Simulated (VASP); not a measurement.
All values below come from PBEsol GGA, VASP's PBE PAW potentials (set 64) (plane waves; VASP).

VASP ran on this input.

**INCAR**
```
SYSTEM  =  SiO2
PREC  =  Accurate; ENCUT  =  520; LREAL  =  .FALSE.
LASPH  =  .TRUE.
EDIFF  =  1E-6; NELM  =  100; ALGO  =  Normal
ISMEAR  =  0; SIGMA  =  0.05
GGA  =  PS
IBRION  =  2; NSW  =  60; ISIF  =  3
EDIFFG  =  -0.02
LWAVE  =  .FALSE.; LCHARG  =  .FALSE.
```

**KPOINTS**
```
Automatic mesh
0
Gamma
5 5 5
0 0 0
```

File POSCAR:
```
SiO2
1
   -0.0000000000     3.7182681608     3.7182681608
    3.7182681608     0.0000000000     3.7182681608
    3.7182681608     3.7182681608     0.0000000000
Si O
2 4
Direct
  0.2500000000   0.2500000000   0.2500000000
  0.0000000000   0.0000000000   0.0000000000
  0.1250000000   0.1250000000   0.6250000000
  0.1250000000   0.6250000000   0.1250000000
  0.1250000000   0.1250000000   0.1250000000
  0.6250000000   0.1250000000   0.1250000000
```

POTCAR, in this order: Si O (PBE.64 set). Program: vasp_std.

Question: Predict the energy per atom (σ→0).

Answer: 
```
Property                        Value
---------------------  --------------
energy per atom (σ→0)  -8.215 eV/atom
```

### OSZICAR
```
...
DAV:   7    -0.493098489299E+02    0.76903E-01   -0.61677E-01   480   0.495E+00    0.372E+00
DAV:   8    -0.492785621634E+02    0.31287E-01   -0.36568E-02   468   0.185E+00    0.115E+00
DAV:   9    -0.492840959340E+02   -0.55338E-02   -0.15697E-02   424   0.110E+00    0.349E-01
DAV:  10    -0.492896656197E+02   -0.55697E-02   -0.53350E-03   408   0.438E-01    0.115E-01
DAV:  11    -0.492896007092E+02    0.64911E-04   -0.19805E-03   472   0.315E-01    0.470E-02
DAV:  12    -0.492896117833E+02   -0.11074E-04   -0.17663E-04   432   0.998E-02    0.114E-02
DAV:  13    -0.492896126331E+02   -0.84974E-06   -0.23536E-06   352   0.124E-02
   1 F= -.49289613E+02 E0= -.49289613E+02  d E =-.492896E+02
```

The structure comes from a computed database's SiO2 entry (Fd-3m, ideal β-cristobalite, whose straight Si–O–Si links are held by symmetry and could bend to lower the energy); how it stands against other phases isn't given here. It was relaxed first. The start is the result of an earlier pass.
